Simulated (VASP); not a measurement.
# ZrNbN2 (P1) in VASP: a series of runs, part 2 of 2

VASP 6.6.1. The steps go on from the part before.

## (3) Single point, PBE

Contents of INCAR:

```
SYSTEM = ZrNbN2
ALGO = Normal
EDIFF = 1E-6
ENCUT = 600
GGA = PE
GGA_COMPAT = .False.
ISIF = 2
ISMEAR = 0
ISYM = 0
LASPH = .True.
LCHARG = .True.
LELF = .True.
LREAL = .False.
LVHAR = .True.
LWAVE = .False.
NBANDS = 104
NELM = 120
PREC = Accurate
SIGMA = 0.1
```

Contents of KPOINTS:

```
Automatic mesh
0
Gamma
  3 3 2
  0 0 0.5
```

Contents of POSCAR:

```
ZrNbN2
1.0
    2.2440656977      2.2524795148      4.5202947389
   -2.2498717208     -2.2480626966      4.5209893414
    6.7564547005     -4.5164380854      2.2537580937
N Zr Nb
10 5 5
Direct
    0.9560963701      0.7536326756      0.5928063604
    0.8537010207      0.2518291854      0.7971055298
    0.3507958712      0.7511512328      0.7983028671
    0.7453138588      0.7545667980      0.0042952129
    0.1410166123      0.7554119204      0.2171588600
    0.0340930227      0.2407021727      0.4000129512
    0.5484756783      0.7377995547      0.3872164062
    0.4496213135      0.2585197429      0.6046905876
    0.2587025293      0.2430725938      0.9957810969
    0.6543244618      0.2560816026      0.2012135652
    0.1024028962      0.5023366068      0.8011830294
    0.5981829298      1.0015597207      0.7972224744
    0.0006575125      0.9969849954      0.0059144440
    0.7017950858      0.5058625115      0.5920635869
    0.4929696067      0.5019153957      0.0093416300
    0.2177716514      0.0062758707      0.5905448265
    0.3879391972      0.0156418790      0.2070128444
    0.3058558490      0.4751563291      0.4027775366
    0.7623776778      0.0137488252      0.4019570165
    0.9285550935      0.4907213160      0.1907781843
```

Potentials or basis: VASP PAW PBE potentials, release 64 (N, Zr_sv, Nb_sv).

Launch:

```
cat potpaw_PBE.64/N/POTCAR potpaw_PBE.64/Zr_sv/POTCAR potpaw_PBE.64/Nb_sv/POTCAR > POTCAR
mpirun -np 1 vasp_std > vasp.out
```

OUTCAR:

```text
SYSTEM = ZrNbN2
   EDIFF = 1E-6
   ENCUT = 600
   GGA = PE
   ISIF = 2
   ISMEAR = 0
   ISYM = 0
   LASPH = .True.
   LREAL = .False.
   NELM = 120
   PREC = Accurate

 ion  position               nearest neighbor table
   1  0.956  0.754  0.593-  14 2.27  18 2.28  12 2.29  11 2.30  19 2.32  16 2.32
   2  0.854  0.252  0.797-  11 2.27  12 2.29  14 2.30  16 2.31  13 2.31  15 2.33
   3  0.351  0.751  0.798-  11 2.24  12 2.25  14 2.27  16 2.28  13 2.28  15 2.31
   4  0.745  0.755  0.004-  13 2.25  20 2.27  15 2.27  12 2.29  11 2.29  17 2.31
   5  0.141  0.755  0.217-  20 2.23  18 2.26  17 2.27  19 2.28  13 2.29  15 2.30
   6  0.034  0.241  0.400-  17 2.18  14 2.22  20 2.23  16 2.24  19 2.25  18 2.30
[... 1124 lines left out ...]
  in kB       -1.5808731     -0.7144761     -2.6550214     -0.2469851     -0.3017885     -0.4902145
  external PRESSURE =      -1.6501235 kB  Pullay stress =       0.0000000 kB

 VOLUME and BASIS-vectors are now :
 -----------------------------------------------------------------------------
  energy-cutoff  :      600.00
  volume of cell :      229.27
      direct lattice vectors                 reciprocal lattice vectors
     2.244065698  2.252479515  4.520294739     0.066961775  0.155349010  0.110570869
    -2.249871721 -2.248062697  4.520989341    -0.111189513 -0.111152046  0.110586656
     6.756454700 -4.516438085  2.253758094     0.088740510 -0.088610263  0.000100274

 POSITION                                       TOTAL-FORCE (eV/Angst)
 -----------------------------------------------------------------------------------
      4.45524     -2.21800      9.06504        -0.011743      0.014380      0.022493
      6.73479     -2.24326      6.79398         0.015778      0.019583     -0.013125
      4.49091     -4.50396      6.78083         0.003926      0.006533     -0.002163
      0.00388     -0.03691      6.79011         0.028396     -0.023564      0.005353
      0.08409     -2.36136      4.54207         0.013202     -0.014848     -0.001451
      2.23763     -2.27095      2.14385         0.021527      0.008990      0.016509
[... 12 lines left out ...]
      4.39570     -0.12908      4.41424         0.029135      0.032823     -0.002604
      2.26866      0.12674      6.84586         0.022817      0.006534     -0.025120
 -----------------------------------------------------------------------------------
    total drift:                                0.000080     -0.000063      0.000148

  FREE ENERGIE OF THE ION-ELECTRON SYSTEM (eV)
  ---------------------------------------------------
  free  energy   TOTEN  =      -204.7612037779 eV

  energy  without entropy=     -204.7340109834  energy(sigma->0) =     -204.74760738
```

OSZICAR:

```text
N       E                     dE             d eps       ncg     rms          rms(c)
DAV:   1     0.235298843841E+04    0.23530E+04   -0.10266E+05  1872   0.197E+03
DAV:   2     0.296604970556E+02   -0.23233E+04   -0.22517E+04  2224   0.694E+02
DAV:   3    -0.219988379482E+03   -0.24965E+03   -0.24540E+03  2920   0.189E+02
DAV:   4    -0.238334245166E+03   -0.18346E+02   -0.18148E+02  3072   0.456E+01
DAV:   5    -0.239416074929E+03   -0.10818E+01   -0.10733E+01  3072   0.115E+01    0.598E+01
DAV:   6    -0.205687894493E+03    0.33728E+02   -0.24003E+02  2560   0.462E+01    0.253E+01
DAV:   7    -0.205063264020E+03    0.62463E+00   -0.30167E+01  3104   0.194E+01    0.145E+01
DAV:   8    -0.204912178107E+03    0.15109E+00   -0.64017E+00  2536   0.910E+00    0.674E+00
DAV:   9    -0.204746186908E+03    0.16599E+00   -0.10741E+00  2456   0.437E+00    0.137E+00
DAV:  10    -0.204770966343E+03   -0.24779E-01   -0.42297E-01  3048   0.247E+00    0.118E+00
DAV:  11    -0.204762766633E+03    0.81997E-02   -0.61769E-02  2840   0.126E+00    0.687E-01
DAV:  12    -0.204761245966E+03    0.15207E-02   -0.17622E-02  2640   0.588E-01    0.247E-01
DAV:  13    -0.204761346226E+03   -0.10026E-03   -0.47166E-03  2976   0.320E-01    0.875E-02
DAV:  14    -0.204761229159E+03    0.11707E-03   -0.71944E-04  2776   0.152E-01    0.613E-02
DAV:  15    -0.204761214765E+03    0.14394E-04   -0.99754E-05  2912   0.534E-02    0.382E-02
DAV:  16    -0.204761208578E+03    0.61871E-05   -0.29960E-05  2816   0.268E-02    0.165E-02
DAV:  17    -0.204761204758E+03    0.38197E-05   -0.83518E-06  2112   0.177E-02    0.957E-03
DAV:  18    -0.204761203778E+03    0.98031E-06   -0.30756E-06  1752   0.870E-03
   1 F= -.20476120E+03 E0= -.20474761E+03  d E =-.271928E-01
```

Wall time 10 min (1 thread of Oxide Virtual Turin-like, shared host); peak memory 0.49 GiB.

What came out:

```yaml
Free_energy: -204.7612 eV
Pressure: -0.2 GPa
Largest_force: 0.044 eV/Å
Band_gap_on_the_k_mesh: zero (an odd number of electrons rules out a gap without spin polarisation)
```

Forces on the atoms (eV/Å):
```
N   -0.012  0.014  0.022
N    0.016  0.020 -0.013
N    0.004  0.007 -0.002
N    0.028 -0.024  0.005
N    0.013 -0.015 -0.001
N    0.022  0.009  0.017
N   -0.021  0.000  0.015
N   -0.023  0.018 -0.016
N    0.015 -0.011  0.004
N    0.016 -0.004  0.001
Zr  -0.003  0.025 -0.010
Zr  -0.020 -0.017  0.033
Zr  -0.007 -0.002 -0.015
Zr  -0.020 -0.022 -0.018
Zr  -0.028  0.006 -0.003
Nb   0.019 -0.015 -0.010
Nb  -0.015 -0.014  0.005
Nb  -0.035 -0.013  0.015
Nb   0.029  0.033 -0.003
Nb   0.023  0.007 -0.025
```

Stress tensor (GPa, compression positive):
```
-0.16 -0.02 -0.05
-0.02 -0.07 -0.03
-0.05 -0.03 -0.27
```

Levels at points of the mesh, in eV from the Fermi level:
```csv
k point,band 85,band 86,band 87,band 88,band 89,band 90
"(0.00, 0.00, 0.25)",-0.60,-0.46,-0.38,-0.10,0.24,0.71
```

Caveat: the k points lie up to 0.42 Å⁻¹ apart, too coarse for converged energies and pressures of a metal; an odd number of electrons without spin polarisation forces a metal; a magnetic or distorted state may lie lower.

## (4) Single point, PBE

Contents of INCAR:

```
ALGO = Normal
EDIFF = 1E-6
ENCUT = 600
GGA = PE
GGA_COMPAT = False
ISIF = 2
ISMEAR = 0
ISYM = 0
LASPH = True
LCHARG = False
LREAL = False
LWAVE = False
NBANDS = 104
NELM = 120
PREC = Accurate
SIGMA = 0.1
```

Contents of KPOINTS:

```
k-points
0
Gamma
  4 4 3
```

Contents of POSCAR:

```
ZrNbN2
1.0
    2.2499064246      2.2597734066      4.5190976179
   -2.2467099485     -2.2380182020      4.5067603453
    6.7668263937     -4.5136831077      2.2480067118
N Zr Nb
10 5 5
Direct
    0.9559967872      0.7477709281      0.5947957878
    0.8456321346      0.2542869393      0.8026928433
    0.3514796243      0.7490964637      0.8017285209
    0.7576347185      0.7491723247      0.9953788105
    0.1354182485      0.7430904055      0.2000295479
    0.0575581894      0.2573322509      0.3888103639
    0.5515248206      0.7517594960      0.4032679664
    0.4476086218      0.2531527763      0.5956410235
    0.2495973491      0.2534364938      0.0069121237
    0.6400802112      0.2385298648      0.2002856939
    0.1998570404      0.0046048772      0.5929209039
    0.1045127619      0.5005945307      0.7957669791
    0.6006284732     -0.0012948155      0.7997309290
   -0.0014034233      0.0027431989      0.0009112271
    0.8000347286      0.0042414072      0.4002547305
    0.4079562619      0.9733335506      0.1947082859
    0.3106849998      0.5083471848      0.3878022609
    0.7009368984      0.4961691807      0.6020806533
    0.4997524824      0.5088577775      0.0132473188
    0.8730348080      0.5070461534      0.2016529511
```

Launch:

```
cat potpaw_PBE.64/N/POTCAR potpaw_PBE.64/Zr_sv/POTCAR potpaw_PBE.64/Nb_sv/POTCAR > POTCAR
mpirun -np 1 vasp_std > vasp.out
```

It took 45 min on 1 thread of Oxide Virtual Turin-like, shared host; peak memory 0.74 GiB.

The run converged. Its results:

* Free energy: -204.7840 eV
* Pressure: 0.0 GPa
* Largest force: 0.043 eV/Å
* Band gap on the k mesh: zero (an odd number of electrons rules out a gap without spin polarisation)

Forces on the atoms (eV/Å):
```
N   -0.001  0.010 -0.015
N   -0.020 -0.013 -0.001
N    0.015  0.009  0.001
N    0.012 -0.014 -0.016
N    0.025  0.026  0.011
N   -0.015 -0.002  0.004
N    0.003  0.028 -0.013
N   -0.016 -0.004  0.020
N    0.016 -0.014  0.016
N   -0.012 -0.016  0.005
Zr   0.003 -0.002 -0.013
Zr  -0.013 -0.008 -0.005
Zr   0.006  0.006  0.009
Zr  -0.003 -0.004 -0.001
Zr  -0.005  0.011  0.008
Nb   0.023 -0.005 -0.008
Nb  -0.017 -0.017 -0.035
Nb   0.003  0.008  0.017
Nb   0.006 -0.001 -0.004
Nb  -0.010  0.002  0.019
```

Stress tensor (GPa, compression positive):
```
-0.13 -0.02  0.08
-0.02  0.05  0.01
 0.08  0.01 -0.04
```

Levels at points of the mesh, in eV from the Fermi level:
```csv
k point,band 84,band 85,band 86,band 87,band 88,band 89,band 90,band 91
"(0.00, 0.00, 0.00)",-1.18,-1.13,-0.48,-0.43,0.13,0.36,0.68,0.69
"(0.50, 0.00, 0.00)",-1.10,-0.87,-0.67,-0.56,-0.31,0.24,0.29,0.65
"(0.00, 0.50, 0.00)",-1.28,-0.74,-0.25,-0.16,-0.10,0.17,0.41,0.59
"(0.50, 0.50, 0.00)",-2.13,-2.11,-0.37,-0.07,0.10,0.21,0.93,1.28
```

Caveat: an odd number of electrons without spin polarisation forces a metal; a magnetic or distorted state may lie lower.

## (5) Summary

```csv
cell,k mesh,gap on the mesh (eV),pressure (GPa),largest force (eV/Å)
"a = 5.518, b = 5.529, c = 8.426 Å, angles 84.2, 71.3, 70.1°, 20 atoms, atomic positions A","3 × 3 × 2, shifted",none,-0.3,0.05
"a = 5.527, b = 5.528, c = 8.434 Å, angles 83.7, 71.0, 70.2°, 20 atoms, atomic positions B","3 × 3 × 2, shifted",none,-0.2,0.04
"a = 5.531, b = 5.511, c = 8.439 Å, angles 83.8, 71.0, 70.3°, 20 atoms, atomic positions C",4 × 4 × 3,none,0.0,0.04
```

Alike in all rows: task single point; level PBE; potentials or basis VASP PAW PBE potentials, release 64 (N, Zr_sv, Nb_sv); no spin polarisation; cutoff (eV) 600; smearing gaussian 0.1 eV.

Caveats: some runs use coarse meshes; an odd number of electrons without spin polarisation forces a metal; a magnetic or distorted state may lie lower.

Total energies depend on the potentials used, so only differences within one code and one set of settings carry meaning.
